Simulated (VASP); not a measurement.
VASP input:

INCAR:
```
SYSTEM = KI
PREC = Accurate
ENCUT = 400
EDIFF = 1E-6
NELM = 100
ALGO = Normal
LREAL = .FALSE.
LASPH = .TRUE.
ISMEAR = 0
SIGMA = 0.05
GGA = PE
LMAXMIX = 4
LWAVE = .FALSE.
LCHARG = .FALSE.
ISIF = 2
```

File POSCAR:
```
KI
1
    0.0000000000     3.5350000000     3.5350000000
    3.5350000000     0.0000000000     3.5350000000
    3.5350000000     3.5350000000     0.0000000000
K I
1 1
Cartesian
  0.0000000000   0.0000000000   0.0000000000
  0.5000000000   0.5000000000   0.5000000000
```

**KPOINTS**
```
Automatic mesh
0
Gamma
5 5 5
0 0 0
```

POTCAR, in this order: K_sv I (PBE.64 set). Program: vasp_std.

Output

File standard output:
```
 POSCAR found type information on POSCAR K I
 POSCAR found :  2 types and       2 ions
 Reading from existing POTCAR
 Reading from existing POTCAR
 LDA part: xc-table for (Slater+PW92), standard interpolation

 -----------------------------------------------------------------------------
|                                                                             |
|           W    W    AA    RRRRR   N    N  II  N    N   GGGG   !!!           |
|           W    W   A  A   R    R  NN   N  II  NN   N  G    G  !!!           |
|           W    W  A    A  R    R  N N  N  II  N N  N  G       !!!           |
|           W WW W  AAAAAA  RRRRR   N  N N  II  N  N N  G  GGG   !            |
|           WW  WW  A    A  R   R   N   NN  II  N   NN  G    G                |
|           W    W  A    A  R    R  N    N  II  N    N   GGGG   !!!           |
|                                                                             |
|     The distance between some ions is very small. Please check the          |
|     nearest-neighbor list in the OUTCAR file.                               |
|     I HOPE YOU KNOW WHAT YOU ARE DOING!                                     |
|                                                                             |
 -----------------------------------------------------------------------------

 POSCAR, INCAR and KPOINTS ok, starting setup
 WAVECAR not read
 entering main loop
       N       E                     dE             d eps       ncg     rms          rms(c)
DAV:   1     0.209891081631E+03    0.20989E+03   -0.87107E+03   608   0.955E+02
DAV:   2     0.124061264837E+03   -0.85830E+02   -0.77567E+02   604   0.258E+02
DAV:   3     0.116689199399E+03   -0.73721E+01   -0.66666E+01   504   0.654E+01
DAV:   4     0.116505299457E+03   -0.18390E+00   -0.18027E+00   500   0.119E+01
DAV:   5     0.116498992083E+03   -0.63074E-02   -0.63047E-02   540   0.219E+00    0.292E+03
DAV:   6     0.149014018709E+03    0.32515E+02   -0.98004E+01   632   0.895E+01    0.236E+03
DAV:   7     0.147422407308E+03   -0.15916E+01   -0.33373E+01   480   0.580E+01    0.159E+03
DAV:   8     0.150956318309E+03    0.35339E+01   -0.10630E+01   672   0.324E+01    0.297E+02
DAV:   9     0.150928953589E+03   -0.27365E-01   -0.51594E-01   548   0.640E+00    0.159E+02
DAV:  10     0.150947656802E+03    0.18703E-01   -0.15265E-01   544   0.340E+00    0.386E+01
DAV:  11     0.150956314097E+03    0.86573E-02   -0.44693E-02   496   0.227E+00    0.169E+01
DAV:  12     0.150956906153E+03    0.59206E-03   -0.38496E-03   540   0.541E-01    0.272E+01
DAV:  13     0.150957289150E+03    0.38300E-03   -0.13037E-03   512   0.275E-01    0.588E+00
DAV:  14     0.150957309274E+03    0.20124E-04   -0.37503E-04   640   0.129E-01    0.833E+00
DAV:  15     0.150957304659E+03   -0.46152E-05   -0.11621E-04   556   0.946E-02    0.195E+00
DAV:  16     0.150957300674E+03   -0.39847E-05   -0.17986E-05   676   0.331E-02    0.111E+00
DAV:  17     0.150957299330E+03   -0.13444E-05   -0.26543E-06   484   0.159E-02    0.843E-02
DAV:  18     0.150957299553E+03    0.22352E-06   -0.32549E-07   304   0.443E-03
   1 F= 0.15095730E+03 E0= 0.15096244E+03  d E =-.102880E-01
```

File OUTCAR:
```
------------------------ aborting loop because EDIFF is reached ----------------------------------------
  FORCE on cell =-STRESS in cart. coord.  units (eV):
  Direction    XX          YY          ZZ          XY          YZ          ZX
  --------------------------------------------------------------------------------------
  Total      159.8121546    159.8121546    159.8121546    161.6215484    161.6215484    161.6215484
  in kB     2898.1585393   2898.1585393   2898.1585393   2930.9715004   2930.9715004   2930.9715004
  external PRESSURE =    2898.1585393 kB  Pullay stress =       0.0000000 kB
  volume of cell :       88.35
      direct lattice vectors                 reciprocal lattice vectors
     0.000000000  3.535000000  3.535000000    -0.141442716  0.141442716  0.141442716
     3.535000000  0.000000000  3.535000000     0.141442716 -0.141442716  0.141442716
     3.535000000  3.535000000  0.000000000     0.141442716  0.141442716 -0.141442716
  FREE ENERGIE OF THE ION-ELECTRON SYSTEM (eV)
  ---------------------------------------------------
  free  energy   TOTEN  =       150.9572995532 eV

  energy  without entropy=      150.9675875679  energy(sigma->0) =      150.96244356
```
(Selected blocks of OUTCAR.)

Task: Read the log: what went wrong, and how is it fixed?

Result: The cause: fractional coordinates stand under the word Cartesian. The run ends without an error. Against the sound run, the energy per atom (σ→0) increases by 78.260 eV/atom; the pressure rises by 289.22 GPa; the band gap falls by 3.96 eV. To mend it, correct POSCAR.
File POSCAR:
```
KI
1
    0.0000000000     3.5350000000     3.5350000000
    3.5350000000     0.0000000000     3.5350000000
    3.5350000000     3.5350000000     0.0000000000
K I
1 1
Direct
  0.0000000000   0.0000000000   0.0000000000
  0.5000000000   0.5000000000   0.5000000000
```
The mended run (PBE GGA, plane waves, VASP's PBE PAW potentials (set 64)) converges, and its OSZICAR ends with
```
   1 F= -.55568193E+01 E0= -.55568193E+01  d E =-.785854E-19
```

The compound is KI in the rock salt structure. The cell was not relaxed at this level, atoms are displaced from their ideal sites.
